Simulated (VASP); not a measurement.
# TiRe (Fm-3m) in VASP: a series of runs

TiRe is run at these levels: PBEsol; tasks: single point, relaxation of cell and atoms.

Program: VASP 6.6.1. These are calculated values, not measurements. Logs are shortened: lines on timing, memory, paths and dates and some standing lists are left out, and cuts for length are marked.

## Step 1: The cell of the first run

The structure is cubic, space group Fm-3m (No. 225). The conventional cell has a = 5.099 Å, b = 5.099 Å, c = 5.099 Å, α = 90.00°, β = 90.00°, γ = 90.00°. Within 3.4 Å of Ti (site symmetry m-3m) lie 6 Re at 2.55 Å. Within 3.4 Å of Re (site symmetry m-3m) lie 6 Ti at 2.55 Å.

## Step 2: Single point, PBEsol

Contents of INCAR:

```
SYSTEM = TiRe
  PREC = Accurate
  ENCUT = 600
  EDIFF = 1E-6
  ISMEAR = 1
  SIGMA = 0.05
  LREAL = .FALSE.
  LASPH = .TRUE.
  NELM = 120
  ALGO = Normal
  ISIF = 2
  LWAVE = .FALSE.
  LCHARG = .FALSE.
  GGA = PS
  NBANDS = 16
  GGA_COMPAT = .FALSE.
```

Contents of KPOINTS:

```
regular mesh
0
G
  6 6 6
  0 0 0
```

Contents of POSCAR:

```
TiRe
1.0
    0.0000000000      2.5493469802      2.5493469802
    2.5493469802      0.0000000000      2.5493469802
    2.5493469802      2.5493469802      0.0000000000
Ti Re
1 1
Direct
    0.0000000000      0.0000000000      0.0000000000
    0.5000000000      0.5000000000      0.5000000000
```

Potentials or basis: VASP PAW PBE potentials, release 64 (Ti_sv, Re).

Command:

```sh
> cat potpaw_PBE.64/Ti_sv/POTCAR potpaw_PBE.64/Re/POTCAR > POTCAR
> mpirun -np 1 vasp_std > vasp.out
```

OUTCAR:

```text
SYSTEM = TiRe
   PREC = Accurate
   ENCUT = 600
   EDIFF = 1E-6
   ISMEAR = 1
   LREAL = .FALSE.
   LASPH = .TRUE.
   NELM = 120
   ISIF = 2
   GGA = PS

 ion  position               nearest neighbor table
   1  0.000  0.000  0.000-   2 2.55   2 2.55   2 2.55   2 2.55   2 2.55   2 2.55
   2  0.500  0.500  0.500-   1 2.55   1 2.55   1 2.55   1 2.55   1 2.55   1 2.55

  LATTYP: Found a face centered cubic cell.
 ALAT       =     5.0986939604

  Lattice vectors:

 A1 = (   0.0000000000,   2.5493469802,   2.5493469802)
 A2 = (   2.5493469802,   0.0000000000,   2.5493469802)
 A3 = (   2.5493469802,   2.5493469802,   0.0000000000)

Analysis of symmetry for initial positions (statically):
=====================================================================
 Subroutine PRICEL returns:
 Original cell was already a primitive cell.

 Routine SETGRP: Setting up the symmetry group for a
 face centered cubic supercell.

 Subroutine GETGRP returns: Found 48 space group operations
 (whereof 48 operations were pure point group operations)
 out of a pool of 48 trial point group operations.

The static configuration has the point symmetry O_h .

Analysis of symmetry for dynamics (positions and initial velocities):
=====================================================================
 Subroutine PRICEL returns:
 Original cell was already a primitive cell.

 Routine SETGRP: Setting up the symmetry group for a
 face centered cubic supercell.

 Subroutine GETGRP returns: Found 48 space group operations
 (whereof 48 operations were pure point group operations)
 out of a pool of 48 trial point group operations.

The dynamic configuration has the point symmetry O_h .

 Subroutine INISYM returns: Found 48 space group operations
 (whereof 48 operations are pure point group operations),
 and found     1 'primitive' translations

----------------------------------------------------------------------------------------

                                     Primitive cell

  volume of cell :      33.1373

  direct lattice vectors                    reciprocal lattice vectors
     0.000000000  2.549346980  2.549346980    -0.196128657  0.196128657  0.196128657
     2.549346980  0.000000000  2.549346980     0.196128657 -0.196128657  0.196128657
     2.549346980  2.549346980  0.000000000     0.196128657  0.196128657 -0.196128657

  length of vectors
     3.605321075  3.605321075  3.605321075     0.339704799  0.339704799  0.339704799

  position of ions in fractional coordinates (direct lattice)
     0.000000000  0.000000000  0.000000000
     0.500000000  0.500000000  0.500000000

  ion indices of the primitive-cell ions
   primitive index   ion index
                 1           1
                 2           2

----------------------------------------------------------------------------------------

 KPOINTS: regular mesh

Automatic generation of k-mesh.
 Grid dimensions read from file:
 generate k-points for:    6    6    6

 Generating k-lattice:

  Cartesian coordinates                     Fractional coordinates (reciprocal lattice)
    -0.032688110  0.032688110  0.032688110     0.166666667  0.000000000  0.000000000
     0.032688110 -0.032688110  0.032688110     0.000000000  0.166666667  0.000000000
     0.032688110  0.032688110 -0.032688110     0.000000000  0.000000000  0.166666667

  Length of vectors
     0.056617467  0.056617467  0.056617467

  Shift w.r.t. Gamma in fractional coordinates (k-lattice)
     0.000000000  0.000000000  0.000000000

 Subroutine IBZKPT returns following result:
 ===========================================

 Found     16 irreducible k-points:

 Following reciprocal coordinates:
            Coordinates               Weight
  0.000000  0.000000  0.000000      1.000000
  0.166667  0.000000  0.000000      8.000000
  0.333333  0.000000  0.000000      8.000000
  0.500000  0.000000  0.000000      4.000000
  0.166667  0.166667  0.000000      6.000000
  0.333333  0.166667  0.000000     24.000000
[... 8 lines left out ...]
 -0.333333  0.333333  0.166667     24.000000
 -0.333333  0.500000  0.166667     12.000000
   k-points           NKPTS =     16   k-points in BZ     NKDIM =     16   number of bands    NBANDS=     16
   number of dos      NEDOS =    301   number of ions     NIONS =      2
   total plane-waves  NPLWV =  27000
   dimension x,y,z NGX =    30 NGY =   30 NGZ =   30
   dimension x,y,z NGXF=    60 NGYF=   60 NGZF=   60
   ions per type =               1   1
   NGX,Y,Z   is equivalent  to a cutoff of  13.83, 13.83, 13.83 a.u.
   NGXF,Y,Z  is equivalent  to a cutoff of  27.67, 27.67, 27.67 a.u.
 SYSTEM =  TiRe
   PREC   = accura    normal or accurate (medium, high low for compatibility)
   ISTART =      0    job   : 0-new  1-cont  2-samecut
   ICHARG =      2    charge: 1-file 2-atom 10-const
   ISPIN  =      1    spin polarized calculation?
   LNONCOLLINEAR =      F non collinear calculations
   LSORBIT =      F    spin-orbit coupling
   LASPH  =      T    aspherical Exc in radial PAW
   ENCUT  =  600.0 eV  44.10 Ry    6.64 a.u.   7.20  7.20  7.20*2*pi/ulx,y,z
   NELM   =    120;   NELMIN=  2; NELMDL= -5     # of ELM steps
   EDIFF  = 0.1E-05   stopping-criterion for ELM
   LREAL  =      F    real-space projection
   EDIFFG = 0.1E-04   stopping-criterion for IOM
   NSW    =      0    number of steps for IOM
   IBRION =     -1    ionic relax: 0-MD 1-quasi-New 2-CG
   NFREE  =      0    steps in history (QN), initial steepest desc. (CG)
   ISIF   =      2    stress and relaxation
   ISYM   =      2    0-nonsym 1-usesym 2-fastsym
   POTIM  = 0.5000    time-step for ionic-motion
   TEBEG  =    0.0;   TEEND  =   0.0 temperature during run
   PSTRESS=    0.0 pullay stress
   NELECT =      19.0000    total number of electrons
   NUPDOWN=      -1.0000    fix difference up-down
   EMIN   =  10.00;   EMAX   =-10.00  energy-range for DOS
   EFERMI =   0.00;   METHOD = LEGACY
   ISMEAR =     1;   SIGMA  =   0.05  broadening in eV -4-tet -1-fermi 0-gaus
   EFERMI_NEDOS =   21; number of points for ismear=-14 and -15
   IALGO  =     38    algorithm
   IMIX   =      4    mixing-type and parameters
     AMIX     =   0.40;   BMIX     =  1.00
     AMIX_MAG =   1.60;   BMIX_MAG =  1.00
  volume/ion in A,a.u.               =      16.57       111.81
  Fermi-wavevector in a.u.,A,eV,Ry     =   1.360046  2.570115 25.167056  1.849726
  Thomas-Fermi vector in A             =   2.486742
   LORBIT       =      0    0 simple, 1 ext, 2 COOP (PROOUT), +10 PAW based schemes
   GGA     = PS    functional components
   LHFCALC =     F    Hartree Fock is set to
   AEXX    =    0.0000 exact exchange contribution
   IVDW    =     0    specifies the selected vdW correction
   LEPSILON=     F    determine dielectric tensor
   LRPA    =     F    only Hartree local field effects (RPA)
 non-spin polarized calculation
 Methfessel and Paxton  Order N= 1 SIGMA  =   0.05
  energy-cutoff  :      600.00
  volume of cell :       33.14
 maximum number of plane-waves:      1125
 NGX is ok and might be reduce to    30
   NGX = 15   NGY = 15   NGZ = 15

 number of electron      19.0000002 magnetization

 Free energy of the ion-electron system (eV)
  ---------------------------------------------------
  ext. energy  EPLUGINS =         0.00000000
  ---------------------------------------------------
  free energy    TOTEN  =       -20.07028110 eV

  energy without entropy =      -20.06830753  energy(sigma->0) =      -20.06962324

 E-fermi :   7.0910     XC(G=0): -12.4249

 val. band max:        7.0830145056   @ k =  -0.3333   0.1667   0.0000
 cond. band min:       7.3125715447   @ k =   0.5000   0.1667   0.0000
 fundamental gap:      0.2295570392
 Fermi energy:         7.0910035362

 k-point     1 :       0.0000    0.0000    0.0000
  band No.  band energies     occupation
      1     -48.8472      2.00000
      2     -25.2054      2.00000
      3     -25.2054      2.00000
      4     -25.2054      2.00000
      5      -0.1001      2.00000
      6       4.0564      2.00000
[... 8 lines left out ...]
     15      13.5712      0.00000
     16      16.1689      0.00000

 k-point     2 :       0.1667    0.0000    0.0000
  band No.  band energies     occupation
      1     -48.8432      2.00000
      2     -25.2333      2.00000
      3     -25.2163      2.00000
      4     -25.2163      2.00000
      5       0.5430      2.00000
      6       4.2140      2.00000
[... 8 lines left out ...]
     15      12.3422      0.00000
     16      16.8004      0.00000

 k-point     3 :       0.3333    0.0000    0.0000
  band No.  band energies     occupation
      1     -48.8352      2.00000
      2     -25.2884      2.00000
      3     -25.2382      2.00000
      4     -25.2382      2.00000
      5       2.1565      2.00000
      6       4.3304      2.00000
[... 8 lines left out ...]
     15      10.2089      0.00000
     16      12.8309      0.00000

 k-point     4 :       0.5000    0.0000    0.0000
  band No.  band energies     occupation
      1     -48.8312      2.00000
      2     -25.3156      2.00000
      3     -25.2491      2.00000
      4     -25.2491      2.00000
      5       3.1417      2.00000
      6       4.8233      2.00000
[... 8 lines left out ...]
     15       9.2811      0.00000
     16      10.6587      0.00000
[... 172 lines left out ...]
 k-point    14 :       0.5000    0.3333    0.1667
  band No.  band energies     occupation
      1     -48.8348      2.00000
      2     -25.2844      2.00000
      3     -25.2460      2.00000
      4     -25.2339      2.00000
      5       3.1103      2.00000
      6       3.5990      2.00000
[... 8 lines left out ...]
     15      11.0585      0.00000
     16      14.2150      0.00000

 k-point    15 :      -0.3333    0.3333    0.1667
  band No.  band energies     occupation
      1     -48.8336      2.00000
      2     -25.2801      2.00000
      3     -25.2499      2.00000
      4     -25.2482      2.00000
      5       3.8059      2.00000
      6       4.2677      2.00000
[... 8 lines left out ...]
     15      11.0881      0.00000
     16      11.3302      0.00000

 k-point    16 :      -0.3333    0.5000    0.1667
  band No.  band energies     occupation
      1     -48.8351      2.00000
      2     -25.2596      2.00000
      3     -25.2570      2.00000
      4     -25.2403      2.00000
      5       3.3116      2.00000
      6       4.3165      2.00000
[... 8 lines left out ...]
     15      11.1474      0.00000
     16      12.0437      0.00000

------------------------ aborting loop because EDIFF is reached ----------------------------------------

  FORCE on cell =-STRESS in cart. coord.  units (eV):
  Direction    XX          YY          ZZ          XY          YZ          ZX
  --------------------------------------------------------------------------------------
  -------------------------------------------------------------------------------------
  Total       -0.0097832     -0.0097832     -0.0097832      0.0000000     -0.0000000      0.0000000
  in kB       -0.4730131     -0.4730131     -0.4730131      0.0000000     -0.0000000      0.0000000
  external PRESSURE =      -0.4730131 kB  Pullay stress =       0.0000000 kB

 VOLUME and BASIS-vectors are now :
 -----------------------------------------------------------------------------
  energy-cutoff  :      600.00
  volume of cell :       33.14
      direct lattice vectors                 reciprocal lattice vectors
     0.000000000  2.549346980  2.549346980    -0.196128657  0.196128657  0.196128657
     2.549346980  0.000000000  2.549346980     0.196128657 -0.196128657  0.196128657
     2.549346980  2.549346980  0.000000000     0.196128657  0.196128657 -0.196128657

 POSITION                                       TOTAL-FORCE (eV/Angst)
 -----------------------------------------------------------------------------------
      0.00000      0.00000      0.00000         0.000000      0.000000      0.000000
      2.54935      2.54935      2.54935        -0.000000     -0.000000      0.000000
 -----------------------------------------------------------------------------------
    total drift:                               -0.000000      0.000000      0.000000

  FREE ENERGIE OF THE ION-ELECTRON SYSTEM (eV)
  ---------------------------------------------------
  free  energy   TOTEN  =       -20.0702811000 eV

  energy  without entropy=      -20.0683075282  energy(sigma->0) =      -20.06962324
```

It took 11 s on 1 thread of Intel Xeon 6975P-C (Granite Rapids), shared host; peak memory 0.16 GiB.

Results:

```yaml
Free_energy: -20.0703 eV
Pressure: 0.0 GPa
Band_gap_on_the_k_mesh: zero (an odd number of electrons rules out a gap without spin polarisation)
```

Caveat: the PAW data sets were made with another functional, which shifts forces and pressure a little; spin-orbit coupling is left out, which moves the levels of the heavy elements.

## Step 3: Single point, PBEsol

This run uses another cell than the first one, of 15.40 Å³/atom.

Contents of INCAR:

```
ALGO = Normal
EDIFF = 1E-6
ENCUT = 600
GGA = PS
GGA_COMPAT = False
ISIF = 2
ISMEAR = 1
LASPH = True
LCHARG = False
LREAL = False
LWAVE = False
NBANDS = 16
NELM = 120
PREC = Accurate
SIGMA = 0.05
```

Contents of KPOINTS:

```
k-points
0
Gamma
  6 6 6
```

Contents of POSCAR:

```
TiRe
1.0
    0.0000000000      2.4881331505      2.4881331505
    2.4881331505      0.0000000000      2.4881331505
    2.4881331505      2.4881331505      0.0000000000
Ti Re
1 1
Direct
    0.0000000000      0.0000000000      0.0000000000
    0.5000000000      0.5000000000      0.5000000000
```

Potentials or basis: VASP PAW PBE potentials, release 64 (Ti_sv, Re).

Command:

```sh
> cat potpaw_PBE.64/Ti_sv/POTCAR potpaw_PBE.64/Re/POTCAR > POTCAR
> mpirun -np 1 vasp_std > vasp.out
```

It took 9.9 s on 1 thread of Intel Xeon 6975P-C (Granite Rapids), shared host; peak memory 0.16 GiB.

It converged, with:

| Item | Value |
| --- | --- |
| Free energy | -19.9664 eV |
| Pressure | 15.2 GPa |
| Band gap on the k mesh | zero (an odd number of electrons rules out a gap without spin polarisation) |

Levels at points of the mesh, in eV from the Fermi level:
```tsv
k point	band 8	band 9	band 10	band 11	band 12	band 13
(0.00, 0.00, 0.00)	-3.20	-3.20	-3.20	4.90	4.90	4.90
(0.50, 0.00, 0.00)	-1.23	0.71	0.71	0.75	0.75	2.26
(0.50, 0.50, 0.00)	-1.54	0.01	1.13	1.13	2.79	2.79
```

Caveat: the k points lie up to 0.36 Å⁻¹ apart, too coarse for converged energies and pressures of a metal; the PAW data sets were made with another functional, which shifts forces and pressure a little; spin-orbit coupling is left out, which moves the levels of the heavy elements.

## Step 4: Relaxation of cell and atoms, PBEsol

This run uses another cell than the first one, of 16.29 Å³/atom.

Contents of INCAR:

```
SYSTEM = TiRe
  ALGO = Normal
  EDIFF = 1E-7
  EDIFFG = -0.03
  ENCUT = 600
  GGA = PS
  GGA_COMPAT = .False.
  IBRION = 2
  ISIF = 3
  ISMEAR = 1
  LASPH = .True.
  LCHARG = .False.
  LREAL = .False.
  LWAVE = .False.
  NELM = 120
  NELMIN = 4
  NSW = 80
  PREC = Accurate
  SIGMA = 0.05
```

Contents of KPOINTS:

```
k-points
0
Gamma
  6 6 6
  0 0 0
```

Contents of POSCAR:

```
TiRe
1.0
    0.0000000000      2.5350000000      2.5350000000
    2.5350000000      0.0000000000      2.5350000000
    2.5350000000      2.5350000000      0.0000000000
Ti Re
1 1
Direct
    0.0000000000      0.0000000000      0.0000000000
    0.5000000000      0.5000000000      0.5000000000
```

Command:

```sh
> cat potpaw_PBE.64/Ti_sv/POTCAR potpaw_PBE.64/Re/POTCAR > POTCAR
> mpirun -np 1 vasp_std > vasp.out
```

Run time: 26 s. Hardware: 1 thread of Intel Xeon 6975P-C (Granite Rapids), shared host; peak memory 0.17 GiB.

It converged, with:

* Free energy: -20.0701 eV
* Relaxed volume: 16.56 Å³/atom
* Relaxed cell: a = 3.605 Å, b = 3.605 Å, c = 3.605 Å, α = 60.00°, β = 60.00°, γ = 60.00°
* Space group after relaxing (to 0.1 Å): Fm-3m (No. 225)
* Energy gained by relaxing: 2.6 meV/atom
* Ionic steps: 3
* Pressure after relaxing: 0.0 GPa
* Band gap on the k mesh: zero (an odd number of electrons rules out a gap without spin polarisation)

Step by step:
```tsv
step	energy change (eV)	largest force (eV/Å)	pressure (GPa)	volume (Å³)
1	0.0000	0.0000	3.08	32.58
2	0.0094	0.0000	-4.73	34.08
3	-0.0051	0.0000	-0.02	33.13
```

Final structure:
```
CELL_PARAMETERS angstrom
0.00000 2.54914 2.54914
2.54914 0.00000 2.54914
2.54914 2.54914 0.00000
ATOMIC_POSITIONS crystal
Ti 0.00000 0.00000 0.00000
Re 0.50000 0.50000 0.50000
```

Levels at points of the mesh, in eV from the Fermi level:
| k point | band 7 | band 8 | band 9 | band 10 | band 11 | band 12 | band 13 |
| --- | --- | --- | --- | --- | --- | --- | --- |
| (0.00, 0.00, 0.00) | -3.04 | -2.83 | -2.83 | -2.83 | 4.49 | 4.49 | 4.49 |
| (0.50, 0.00, 0.00) | -1.14 | -1.14 | 0.70 | 0.70 | 0.70 | 0.70 | 1.96 |
| (0.50, 0.50, 0.00) | -2.12 | -1.46 | -0.03 | 1.07 | 1.07 | 2.63 | 2.63 |

Caveat: the PAW data sets were made with another functional, which shifts forces and pressure a little; spin-orbit coupling is left out, which moves the levels of the heavy elements.

(Continued in part 2 of 2.)

The gap in the log of VASP goes by the Fermi energy; the results here count the filled bands.